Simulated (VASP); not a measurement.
Consider the following.

```yaml
crystal:
  lattice:
    - [0.00000, 2.20675, 2.20675]
    - [2.20675, 0.00000, 2.20675]
    - [2.20675, 2.20675, 0.00000]
  atoms:
    - { symbol: Nb, position: [0.00000, 0.00000, 0.00000] }
    - { symbol: N, position: [0.50000, 0.50000, 0.50000] }
```

Calculation: AM05 GGA, VASP's PBE PAW potentials (set 64) (plane waves; VASP). Numerical set-up: 520 eV cut-off, 14×14×14 Γ-centred mesh, first-order Methfessel-Paxton smearing of 0.10 eV, potentials Nb_sv N.

Problem. Give the stress tensor in GPa (positive for a compressed cell).

Solution. 
```
-9.21   0.00   0.00
 0.00  -9.21   0.00
 0.00   0.00  -9.21
```
The pressure is its mean diagonal, -9.21 GPa.

The compound is NbN in the rock salt structure, the cubic δ form, which competes with hexagonal ones. This cell is one point of a volume scan, at 1.03 of the reference volume. VASP warned that the highest band is occupied, so more bands are needed.
